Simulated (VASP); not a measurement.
A 71-atom supercell of AlN (wurtzite) holds O on the N site with a neighbouring Al vacancy in charge state +0. It is relaxed twice, once without spin polarisation (0 μB, with partly filled levels at the Fermi energy) and once with spin polarisation and the total moment held at 2 μB. A singlet with antiparallel spins on different sites was not tried, and could lie below the unpolarised state. The numbers are results of PBE GGA, VASP's PBE PAW potentials (set 64) (plane waves; VASP 6.6.1), not measurements. Run with PREC = Normal, LREAL = Auto, ISYM = 0, EDIFF = 1E-5, 400 eV cut-off, 1×1×1 Γ-centred mesh, Gaussian smearing of 0.050 eV, potentials Al N O.

The supercell is sampled at Γ alone, which is coarse: total energies, pressure and levels can be off, energies of defects by several tenths of an eV.

Which of these two states lies lower, and by how much?

The state with 2 μB lies lower, by 0.49 eV.

The cell is a supercell with a defect, built from AlN (wurtzite).
